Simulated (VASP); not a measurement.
Given:

```
LiNbO3
1.0
    2.59101     1.49592     4.54530
   -2.59101     1.49592     4.54530
    0.00000    -2.99184     4.54530
Li Nb O
2 2 6
Direct
  0.25000   0.25000   0.25000
  0.75000   0.75000   0.75000
  0.00000   0.00000   0.00000
  0.50000   0.50000   0.50000
  0.13008   0.36992   0.75000
  0.75000   0.13008   0.36992
  0.36992   0.75000   0.13008
  0.86992   0.63008   0.25000
  0.25000   0.86992   0.63008
  0.63008   0.25000   0.86992
```

Computed with PBEsol GGA, VASP's PBE PAW potentials (set 64) (plane waves; VASP). Run with 520 eV cut-off, 6×6×6 Γ-centred mesh, tetrahedra with Blöchl corrections, potentials Li_sv Nb_sv O.

The cores are frozen, which limits the accuracy of field gradients.

Give the principal components of the electric field gradient (V/Å²), ordered |Vzz| ≥ |Vxx| ≥ |Vyy|, and the asymmetry η = |Vxx − Vyy|/|Vzz| at each nucleus.

```tsv
atom	Vxx	Vyy	Vzz	η
Li1	-0.7	-0.7	1.3	0.00
Li2	-0.7	-0.7	1.3	0.00
Nb3	1.8	1.8	-3.7	0.00
Nb4	1.8	1.8	-3.7	0.00
O5	3.5	1.0	-4.5	0.57
O6	3.5	1.0	-4.5	0.57
O7	3.5	1.0	-4.5	0.57
O8	3.5	1.0	-4.5	0.57
O9	3.5	1.0	-4.5	0.57
O10	3.5	1.0	-4.5	0.57
```

The structure comes from a measured LiNbO3 entry (R-3c) of the Crystallography Open Database, whose conditions weren't checked. It was relaxed first, which changed the volume by -5 %. This is the paraelectric high-temperature phase, kept centrosymmetric here; at room temperature LiNbO3 is ferroelectric (R3c), with Li and Nb off-centre and other field gradients.
